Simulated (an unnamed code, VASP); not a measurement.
# Sb (linear Sb chain): VASP beside the unnamed code

One calculation is typed for both programs; each brings its own data sets. How far apart do they land? The cell is taken from a series of runs on this material, whose earlier steps may have relaxed, scaled, displaced or heated it; both programs get it as it stands.

Main program and level: unnamed code; plane waves, with VASP 6.6.1 beside it; PBE.

### Step 1. Starting point

The cell holds 1 atom: 1 Sb. Cell: a = 7.500 Å, b = 7.500 Å, c = 3.557 Å, α = 90.0°, β = 90.0°, γ = 90.0°. Vacuum lies along a and b. The structure's axis is c.

Coordinates:

```cif
data_structure
_symmetry_space_group_name_H-M 'P 1'
_symmetry_Int_Tables_number 1
_cell_length_a 7.5000
_cell_length_b 7.5000
_cell_length_c 3.5567
_cell_angle_alpha 90.000
_cell_angle_beta 90.000
_cell_angle_gamma 90.000
_cell_volume 200.06
loop_
_atom_site_label
_atom_site_type_symbol
_atom_site_fract_x
_atom_site_fract_y
_atom_site_fract_z
_atom_site_occupancy
Sb1 Sb 0.50000 0.50000 0.00000 1
```

### Step 2. The unnamed code: single point, PBE

The unnamed code runs on its default PAW (the set named soft_2) files.

A single point takes one fixed geometry, so differences don't come from the geometry; what else differs is listed under the comparison.

File input.yaml:

```yaml
crystal:
  lattice:
    - [7.5, 0.0, 0.0]
    - [0.0, 7.5, 0.0]
    - [0.0, 0.0, 3.5566950648]
  atoms:
    - { symbol: Sb, position: [0.5, 0.5, 0.0], spin: 0.3 }
magnetization:
  spin_polarized: true
kpoints:
  mp_grid: { grid: [1, 1, 23] }
scf:
  occupations: { method: fermi_dirac, width: 0.05 }
hamiltonian:
  xc: pbe
output:
  transmission:
    e_range: [-2, 2]
    de: 0.035
    kmesh: [1, 1]
    reduced_basis: true
    leads: [[0, 0]]
  stress: true
```

The run is started by

```console
> dft run input.yaml --threads 4 --pin off --max-ram 8192MiB --backend cpu --events-out ev --progress --plain --runs-dir out
```

Numbers of over 12 decimals in the logs are rounded to 6 here.

The log of the run:

```text
Engine: dft, x86_64-unknown-linux-gnu
Pseudopotentials: kind: paw
Pseudopotential: Sb, paw, valence charge 15, recommended cutoff 420 eV (normal), Sb.paw
Functional definition: PBE
  parameter kappa = 0.804
  parameter beta = 0.066725
  exchange = pbe_x(kappa = kappa, mu = beta*pi^2/3)
  correlation = pbe_c(beta = beta)
Crystal: 1 atoms, lattice volume = 200.064 Å³
Basis set: ecut = 420 eV, 3923 PW (Γ)
Bands: 12, of which v1, the nominal top of the filled ones, is band 8 counted from 1 (7 counted from 0)
Symmetry: 16 space group operations
Space group: P4/mmm (ITA 123), of the structure as read, at distance tolerance 5.8e-5 Å
Magnetic group: BNS 123.339 (UNI 999), of the structure as read, at distance tolerance 5.8e-5 Å
k-points: 12 of 23
Non-local potential: Sb, projectors of the file, l = 0: 2, l = 1: 2, l = 2: 2, l = 3: 2
PAW form: soft (Blöchl's): semilocal exchange-correlation on the pseudo side does not see the compensation charge
PAW one-centre angular grid: Sb, 590 points (default); XC on 64 Gauss nodes
Initial density: superposition of atomic densities (neutral atoms: chi_scale 0, normalization atom)
Starting moments: Σ|m| = 0.3 μB on 1 of 1 site
Initial wavefunctions: pseudopotential atomic-orbital guess
Functional: x = pbe(κ = 0.804, μ = 0.219515), c = pbe(β = 0.066725)
iter 1 solved again at ethr=3.16e-4 eV; its pass at ethr=3.10e-3 eV (dr2=4.74e-2 eV) is discarded
SCF iter   1: F=—  HF=-6482.195021 eV  |F-HF|=—  |Δ(HF+E_count)|=         —  Δρ=6.46e-3 (↑6.46e-3 ↓5.86e-3)  dr2=4.93e-2  dr2_m=6.46e-2  M=0.119 μB ∫|m|=0.119 μB  β_m=0.30  ethr=3.16e-4  ⟨swp⟩=1.3  Hψ=2453  notcnv=0
preconditioner: auto → LDOS  [metal: Δε(μ)=0.014 eV  Ē_g=7.635 eV  σ=0.050 eV  W_gap=0.07  n_scr=14 (ndim 8)  ℏωp=5.9 eV  f_vac=0.635  D(μ)=2.84/eV (n_scr^D=8)]
spin=Collinear: LDOS preconditioning applied to the charge; magnetization (m = ρ↑ − ρ↓) channel mixes plain (no charge-response kernel on spin).
SCF iter   2: F=—  HF=-6482.194245 eV  |F-HF|=—  |Δ(HF+E_count)|=   7.75e-4  Δρ=4.57e-3 (↑4.57e-3 ↓4.20e-3)  dr2=2.94e-2  dr2_m=3.20e-2  M=0.120 μB ∫|m|=0.120 μB  β_m=0.30  ethr=3.16e-4  ⟨swp⟩=2.0  Hψ=331  notcnv=0
SCF iter   3: F=—  HF=-6482.192544 eV  |F-HF|=—  |Δ(HF+E_count)|=   1.70e-3  Δρ=3.12e-3 (↑2.93e-3 ↓3.12e-3)  dr2=2.43e-3  dr2_m=1.60e-2  M=0.117 μB ∫|m|=0.117 μB  β_m=0.30  ethr=1.96e-4  ⟨swp⟩=2.2  Hψ=461  notcnv=0
SCF iter   4: F=—  HF=-6482.196671 eV  |F-HF|=—  |Δ(HF+E_count)|=   4.13e-3  Δρ=2.15e-3 (↑2.15e-3 ↓2.06e-3)  dr2=6.62e-4  dr2_m=7.98e-3  M=0.118 μB ∫|m|=0.118 μB  β_m=0.30  ethr=1.62e-5  ⟨swp⟩=2.2  Hψ=449  notcnv=0
SCF iter   5: F=—  HF=-6482.197718 eV  |F-HF|=—  |Δ(HF+E_count)|=   1.05e-3  Δρ=1.52e-3 (↑1.52e-3 ↓1.43e-3)  dr2=6.51e-5  dr2_m=3.98e-3  M=0.116 μB ∫|m|=0.116 μB  β_m=0.30  ethr=4.41e-6  ⟨swp⟩=2.0  Hψ=430  notcnv=0
SCF iter   6: F=—  HF=-6482.198133 eV  |F-HF|=—  |Δ(HF+E_count)|=   4.15e-4  Δρ=1.07e-3 (↑1.01e-3 ↓1.07e-3)  dr2=9.17e-6  dr2_m=1.99e-3  M=0.116 μB ∫|m|=0.116 μB  β_m=0.30  ethr=4.34e-7  ⟨swp⟩=2.5  Hψ=550  notcnv=0
SCF iter   7: F=—  HF=-6482.198272 eV  |F-HF|=—  |Δ(HF+E_count)|=   1.39e-4  Δρ=7.47e-4 (↑7.25e-4 ↓7.47e-4)  dr2=4.31e-6  dr2_m=9.93e-4  M=0.116 μB ∫|m|=0.116 μB  β_m=0.30  ethr=6.11e-8  ⟨swp⟩=2.3  Hψ=412  notcnv=0
Mixer restart at iter 7: flushing history
spin-set hold released at iteration 7 (site moments contracting): the magnetisation degrees of freedom join the quasi-Newton model from the next iteration; the mixer history was flushed
SCF iter   8: F=—  HF=-6482.198344 eV  |F-HF|=—  |Δ(HF+E_count)|=   7.16e-5  Δρ=5.25e-4 (↑5.15e-4 ↓5.25e-4)  dr2=2.90e-6  dr2_m=4.96e-4  M=0.115 μB ∫|m|=0.115 μB  β_m=0.65  ethr=2.87e-8  ⟨swp⟩=2.1  Hψ=409  notcnv=0
SCF iter   9: F=—  HF=-6482.198419 eV  |F-HF|=—  |Δ(HF+E_count)|=   7.53e-5  Δρ=1.10e-5 (↑1.10e-5 ↓1.03e-5)  dr2=4.08e-7  dr2_m=1.78e-7  M=0.115 μB ∫|m|=0.115 μB  β_m=0.81  ethr=1.93e-8  ⟨swp⟩=2.5  Hψ=499  notcnv=0
SCF iter  10: F=—  HF=-6482.198419 eV  |F-HF|=—  |Δ(HF+E_count)|=   6.05e-7  Δρ=6.20e-6 (↑6.07e-6 ↓6.20e-6)  dr2=1.49e-7  dr2_m=5.92e-8  M=0.115 μB ∫|m|=0.115 μB  β_m=0.90  ethr=6.67e-10  ⟨swp⟩=6.9  Hψ=1347  notcnv=0
SCF iter  11: F=—  HF=-6482.198420 eV  |F-HF|=—  |Δ(HF+E_count)|=   3.29e-7  Δρ=2.47e-6 (↑1.79e-6 ↓2.47e-6)  dr2=4.99e-9  dr2_m=7.22e-9  M=0.115 μB ∫|m|=0.115 μB  β_m=0.95  ethr=6.67e-10  ⟨swp⟩=6.0  Hψ=1279  notcnv=0
SCF iter  12: F=—  HF=-6482.198420 eV  |F-HF|=—  |Δ(HF+E_count)|=   3.91e-8  Δρ=1.84e-6 (↑1.79e-6 ↓1.84e-6)  dr2=1.31e-9  dr2_m=5.70e-9  M=0.116 μB ∫|m|=0.116 μB  β_m=0.98  ethr=3.32e-11  ⟨swp⟩=4.2  Hψ=857  notcnv=0
SCF iter  13: F=—  HF=-6482.198420 eV  |F-HF|=—  |Δ(HF+E_count)|=   4.38e-8  Δρ=1.70e-6 (↑1.70e-6 ↓1.64e-6)  dr2=3.31e-10  dr2_m=5.06e-9  M=0.116 μB ∫|m|=0.116 μB  β_m=0.99  ethr=8.76e-12  ⟨swp⟩=4.0  Hψ=787  notcnv=0
SCF iter  14: F=—  HF=-6482.198420 eV  |F-HF|=—  |Δ(HF+E_count)|=   2.58e-7  Δρ=9.52e-7 (↑9.52e-7 ↓8.91e-7)  dr2=6.43e-10  dr2_m=1.42e-9  M=0.119 μB ∫|m|=0.119 μB  β_m=0.99  ethr=2.21e-12  ⟨swp⟩=5.3  Hψ=1265  notcnv=0
SCF iter  15: F=—  HF=-6482.198420 eV  |F-HF|=—  |Δ(HF+E_count)|=   1.09e-7  Δρ=3.70e-7 (↑3.70e-7 ↓1.60e-7)  dr2=4.55e-10  dr2_m=8.40e-11  M=0.123 μB ∫|m|=0.123 μB  β_m=0.99  ethr=2.21e-12  ⟨swp⟩=5.0  Hψ=1210  notcnv=0
SCF iter  16: F=-6482.198420 eV  HF=-6482.198420 eV  |F-HF|=4.91e-11  |Δ(HF+E_count)|=   3.87e-9  Δρ=1.23e-7 (↑9.43e-8 ↓1.23e-7)  dr2=7.63e-11  dr2_m=7.88e-12  M=0.123 μB ∫|m|=0.123 μB  ethr=2.21e-12  ⟨swp⟩=4.2  Hψ=836  notcnv=0
SCF 1 converged in 16 iterations: F = -6482.198420 eV  dr2 = 7.63e-11
  greatest PAW one-centre occupation: 0.996 electrons in one spin orbital (limit 2), on the Sb atom at site 0 (counted from 0), in its partial waves of l = 2
transmission: 10 of 60 steps passed
transmission: 15 of 60 steps passed
[...]
transmission: 60 of 60 steps passed
SCF converged after 16 iterations
Magnetization: 0.1233 μB (7.5617 up, 7.4383 down)
Absolute magnetization: 0.1236 μB (∫|ρ↑−ρ↓|, with the PAW one-centre terms)
Spin contamination: 0.0000 ħ² per cell (⟨S²⟩ above its minimum at these occupations)
Per-site moments (μB) at R_I (Å): [(0.079044, 1.46713671423)]
Free energy (F): -6482.198420 eV
Harris-Foulkes:  -6482.198420 eV  (|F-HF|=4.91e-11)
Internal energy: -6482.175185 eV  (E = F + TS)
E sigma→0 (E₀):  -6482.186803 eV
Entropy (-TS):   -0.023235 eV (-23.235 meV/atom)
Fermi energy:    -2.719339 eV
--- Per-component energies (eV) ---
  E_band       = -346.689352
  E_kinetic    = 202.647821
  E_local      = -3107.134825  (includes V_loc(G=0)·N_el)
  E_nonlocal   = 360.807154
  E_hartree    = 1390.250361
  E_xc         = -134.971755
  E_vxc        = -91.387886  (∫ρ·V_xc dr)
  E_paw        = -4573.983948  (= ΣΔE_a)
  E_vpaw       = -492.121958  (= ΣTr[D̂ρ^β])
  E_aug_tail   = -0.000002  (compensation charges beyond the density's cutoff)
  E_ewald      = -619.789992
  E_smearing   = -0.023235  (= −TS)
  E_closure    = -0.000000  (closes the sum)
  Σ components = -6482.198420   (vs F -6482.198420, Δ=0.00e0)
--- Stress (GPa, compression-positive) ---
        0.181239       0.000000       0.000000
        0.000000       0.181239       0.000000
        0.000000       0.000000      -4.489878
  P = ⅓ Tr σ = -1.3758 GPa (-13.758 kbar)
--- Band table (eV; the first three rows and the last of 24) ---
  k-point 0 ↑: bands = [... 4 lower, -31.4999, -11.3833, -3.3107, -3.3107, 0.5935, 0.8492, 2.2972, 3.6778]
  k-point 1 ↑: bands = [... 4 lower, -31.5000, -11.3668, -3.2937, -3.2937, 0.3962, 0.8842, 2.3192, 3.6991]
  k-point 2 ↑: bands = [... 4 lower, -31.5006, -11.3178, -3.2432, -3.2432, -0.0866, 0.9594, 2.3851, 3.7630]
  k-point 11 ↓: bands = [... 4 lower, -31.4750, -10.1028, -4.6247, -1.9990, -1.9990, 3.2549, 3.2549, 3.5585]
--- Transmission ---
  basis      : 497 plane waves across, 5 finite elements along
  points     : 1, standing for a mesh of 1 x 1
  filling    : by the input's occupations and mesh, since the crystals that have channels conduct as metals do. If one of these is a semiconductor, that mesh has misplaced its level
  energies   : 115 from -2.000000 to 1.990000 eV about the Fermi level, 0.035000 eV apart; the leads are filled to 0.000000 eV, and channels, transmission and decay are at -0.005000 eV
  crystal 0  : Sb1, at the sites [0, 0], period 3.5567 Å: whole cells are its period
    offset         : up to 0.0000 Å between an atom of the period and one for which it stands
    filled         : 6.6 meV over the level at which it is neutral
    channels       : 3.000000e0 up, 3.000000e0 down
    conductance    : 4.1323e14 S/m² at 300 K; may be off by some 0.0 % by where its bands' edges are placed, 0.0 % from the distance to neutral
```

Elapsed: 11 s, on 4 threads of Intel Xeon 6975P-C (Granite Rapids), shared host.

### Step 3. VASP: single point, PBE

The same cell, functional, mesh and smearing now go to VASP, with its own data sets.

Lines of VASP's logs that name or quote its potential files are left out.

File INCAR:

```
SYSTEM = Sb
PREC = Accurate
ENCUT = 500
EDIFF = 1E-06
NELM = 200
ISMEAR = -1
SIGMA = 0.05
LREAL = .FALSE.
ALGO = Normal
GGA = PE
NBANDS = 10
ISPIN = 2
MAGMOM = 0.08
LORBIT = 11
LWAVE = .FALSE.
LCHARG = .FALSE.
ISIF = 2
LASPH = .TRUE.
GGA_COMPAT = .FALSE.
```

File POSCAR:

```
Sb
1.0
    7.5000000000      0.0000000000      0.0000000000
    0.0000000000      7.5000000000      0.0000000000
    0.0000000000      0.0000000000      3.5566950648
Sb
1
Direct
    0.5000000000      0.5000000000      0.0000000000
```

File KPOINTS:

```
Automatic mesh
0
Gamma
1 1 23
0 0 0
```

Potentials, in the order of the species: Sb (PBE family, release 64).

The run is started by

```console
> mpirun -np 1 vasp_std
```

The log of the run:

```text
[banner, memory and clock lines left out]
running    1 mpi-ranks, on    1 nodes
 distrk:  each k-point on    1 cores,    1 groups
 distr:  one band on    1 cores,    1 groups

 POSCAR found type information on POSCAR Sb
 POSCAR found :  1 types and       1 ions
 LDA part: xc-table for (Slater+PW92), standard interpolation
 POSCAR, INCAR and KPOINTS ok, starting setup
 FFT: planning ... GRIDC
 FFT: planning ... GRID_SOFT
 FFT: planning ... GRID
 WAVECAR not read
 entering main loop
       N       E                     dE             d eps       ncg     rms          rms(c)
DAV:   1     0.176763012900E+02    0.17676E+02   -0.11515E+03   480   0.251E+02
DAV:   2    -0.696559930646E+00   -0.18373E+02   -0.17722E+02   644   0.470E+01
DAV:   3    -0.182703831728E+01   -0.11305E+01   -0.11185E+01   566   0.140E+01
DAV:   4    -0.184950915427E+01   -0.22471E-01   -0.22429E-01   536   0.246E+00
DAV:   5    -0.185022935153E+01   -0.72020E-03   -0.72018E-03   614   0.470E-01    0.623E-01
DAV:   6    -0.184426792771E+01    0.59614E-02   -0.62975E-03   490   0.306E-01    0.322E-01
DAV:   7    -0.184386328311E+01    0.40464E-03   -0.10960E-02   484   0.321E-01    0.931E-02
DAV:   8    -0.184432092449E+01   -0.45764E-03   -0.39830E-04   488   0.923E-02    0.606E-02
DAV:   9    -0.184455095612E+01   -0.23003E-03   -0.15061E-04   508   0.568E-02    0.183E-02
DAV:  10    -0.184458212210E+01   -0.31166E-04   -0.14556E-05   520   0.157E-02    0.105E-02
DAV:  11    -0.184461036967E+01   -0.28248E-04   -0.19246E-05   484   0.151E-02    0.358E-03
DAV:  12    -0.184461529619E+01   -0.49265E-05   -0.12416E-06   524   0.545E-03    0.301E-03
DAV:  13    -0.184462272351E+01   -0.74273E-05   -0.19219E-06   500   0.618E-03    0.136E-03
DAV:  14    -0.184462506882E+01   -0.23453E-05   -0.33434E-07   530   0.219E-03    0.799E-04
DAV:  15    -0.184462591916E+01   -0.85034E-06   -0.82461E-08   504   0.129E-03
   1 F= -.18446259E+01 E0= -.18328156E+01  d E =-.236207E-01  mag=     0.0812
```

From OUTCAR (step 3):

```text
ion  position               nearest neighbor table
   1  0.500  0.500  0.000-

  LATTYP: Found a simple tetragonal cell.
 ALAT       =     7.5000000000
 C/A-ratio  =     0.4742260086

 Subroutine GETGRP returns: Found 16 space group operations
 (whereof 16 operations were pure point group operations)

The static configuration has the point symmetry D_4h.

 Found     12 irreducible k-points:

   k-points           NKPTS =     12   k-points in BZ     NKDIM =     12   number of bands    NBANDS=     10

   dimension x,y,z NGX =    56 NGY =   56 NGZ =   28
   dimension x,y,z NGXF=   112 NGYF=  112 NGZF=   56

   ENCUT  =  500.0 eV  36.75 Ry    6.06 a.u.  13.67 13.67  6.48*2*pi/ulx,y,z

   NELECT =       5.0000    total number of electrons

 k-points in reciprocal lattice and weights: Automatic mesh
   0.00000000  0.00000000  0.00000000       0.043
   0.00000000  0.00000000  0.04347826       0.087
   0.00000000  0.00000000  0.08695652       0.087
   0.00000000  0.00000000  0.13043478       0.087
   0.00000000  0.00000000  0.17391304       0.087
   0.00000000  0.00000000  0.21739130       0.087
   0.00000000  0.00000000  0.26086957       0.087
   0.00000000  0.00000000  0.30434783       0.087
   0.00000000  0.00000000  0.34782609       0.087
   0.00000000  0.00000000  0.39130435       0.087
   0.00000000  0.00000000  0.43478261       0.087
   0.00000000  0.00000000  0.47826087       0.087

 average (electrostatic) potential at core
       1 -95.9173

 E-fermi :  -3.1486

 spin component 1
 k-point     1 :       0.0000    0.0000    0.0000
  band No.  band energies     occupation
      1     -11.8040      1.00000
      2      -3.7254      0.99999
      3      -3.7254      0.99999
      4       0.1737      0.00000
      5       0.4258      0.00000
      6       1.8732      0.00000
      7       3.2361      0.00000
      8       3.6650      0.00000
    ...

 k-point     2 :       0.0000    0.0000    0.0435
  band No.  band energies     occupation
      1     -11.7875      1.00000
      2      -3.7084      0.99999
      3      -3.7084      0.99999
      4      -0.0235      0.00000
      5       0.4607      0.00000
      6       1.8951      0.00000
      7       3.2572      0.00000
      8       3.6834      0.00000
    ...

 k-point     3 :       0.0000    0.0000    0.0870
  band No.  band energies     occupation
      1     -11.7384      1.00000
      2      -3.6579      0.99996
      3      -3.6579      0.99996
      4      -0.5058      0.00000
      5       0.5357      0.00000
      6       1.9608      0.00000
      7       3.3204      0.00000
      8       3.7370      0.00000
    ...

 k-point     4 :       0.0000    0.0000    0.1304
  band No.  band energies     occupation
      1     -11.6581      1.00000
      2      -3.5754      0.99980
      3      -3.5754      0.99980
      4      -1.1340      0.00000
      5       0.6498      0.00000
      6       2.0703      0.00000
      7       3.4256      0.00000
      8       3.8214      0.00000
    ...

 k-point     5 :       0.0000    0.0000    0.1739
  band No.  band energies     occupation
      1     -11.5488      1.00000
      2      -3.4635      0.99816
      3      -3.4635      0.99816
      4      -1.8150      0.00000
      5       0.8064      0.00000
      6       2.2233      0.00000
      7       3.5724      0.00000
      8       3.9240      0.00000
    ...

 k-point     6 :       0.0000    0.0000    0.2174
  band No.  band energies     occupation
      1     -11.4144      1.00000
      2      -3.3262      0.97213
      3      -3.3262      0.97213
      4      -2.4948      0.00000
      5       1.0068      0.00000
      6       2.4198      0.00000
      7       3.7601      0.00000
      8       4.0109      0.00000
    ...

  Total        0.2255049      0.2255049     -5.6219948      0.0000000      0.0000000      0.0000000
  in kB        1.8059157      1.8059157    -45.0227341      0.0000000      0.0000000      0.0000000
  external PRESSURE =     -13.8036342 kB  Pullay stress =       0.0000000 kB

  energy-cutoff  :      500.00
  volume of cell :      200.06
      direct lattice vectors                 reciprocal lattice vectors
     7.500000000  0.000000000  0.000000000     0.133333333  0.000000000  0.000000000
     0.000000000  7.500000000  0.000000000     0.000000000  0.133333333  0.000000000
     0.000000000  0.000000000  3.556695065     0.000000000  0.000000000  0.281159892

 POSITION                                       TOTAL-FORCE (eV/Angst)
 -----------------------------------------------------------------------------------
      3.75000      3.75000      0.00000         0.000000      0.000000      0.000000
 -----------------------------------------------------------------------------------
    total drift:                               -0.000000     -0.000000      0.000000

  FREE ENERGIE OF THE ION-ELECTRON SYSTEM (eV)
  ---------------------------------------------------
  free  energy   TOTEN  =        -1.8446259192 eV

  energy  without entropy=       -1.8210052620  energy(sigma->0) =       -1.83281559

 total charge
# of ion       s       p       d       tot
------------------------------------------
    1        1.240   1.006   0.003   2.250

 magnetization (x)
# of ion       s       p       d       tot
------------------------------------------
    1        0.000   0.029   0.000   0.030

[... 6 further parts left out ...]
```

### Step 4. Differences

Known differences besides the potentials themselves: VASP starts from the moments at which the unnamed code ended; the data sets hold 15 valence electrons in the unnamed code (on its default PAW (the set named soft_2) files) and 5 in VASP; the cutoff is 420 eV in the unnamed code and 500 eV in VASP; site moments are counted in spheres of each program's own size. Total energies have different zeros and are not compared.

Compared:

```tsv
quantity	unnamed code	VASP	difference
pressure (GPa)	-1.38	-1.38	0.00
total moment (μB)	0.12	0.08	+0.04
moment on Sb1 (μB)	0.08	0.03	+0.05
```

### Step 5. Outcome

| Quantity | Value |
| --- | --- |
| difference in total moment (single point, PBE) | 0.042 μB |

**Reading.** The difference in total moment is 0.042 μB (single point, PBE). The data sets hold unlike numbers of valence electrons (15 in the unnamed code and 5 in VASP), so part of the differences may come from the potentials. How closely two codes agree says nothing of how well the functional describes the real material.

[Lines on the potential files, build, host, timing and source positions are cut from VASP's logs without a mark.]

[Logs are printed without paths, hosts, clocks, repeated set-up lines and the standing remarks that a program may print on its own settings, such as how far it seeks lower states.]

[Hosts, paths, dates, database ids (printed as entryN), source tags and the programs' standing remarks are cut or masked in the printed files.]

[VASP runs that did not converge can be left out without a line of their own.]
